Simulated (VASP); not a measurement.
Consider the following.

```
CELL_PARAMETERS angstrom
      0.00000     3.16799     3.16799
      3.16799     0.00000     3.16799
      3.16799     3.16799     0.00000
ATOMIC_POSITIONS crystal
  Mg 0.25000 0.25000 0.25000
  Mg 0.75000 0.75000 0.75000
  Si 0.00000 0.00000 0.00000
```

Calculation: optB86b-vdW, VASP's PBE PAW potentials (set 64) (plane waves; VASP). Numerical set-up: 520 eV cut-off, 6×6×6 Γ-centred mesh, Gaussian smearing of 0.050 eV, potentials Mg Si.

Q: Give the energy at these volumes per atom, relative to the lowest: 19.94, 20.57, 21.21, 21.84, 22.48 Å³.

A: 14.6, 3.4, 0.0, 3.3, 12.4 meV/atom. A third-order Birch-Murnaghan fit gives B0 = 56.2 GPa and B0′ = 4.1.

The compound is Mg2Si in the antifluorite structure. It was relaxed first.
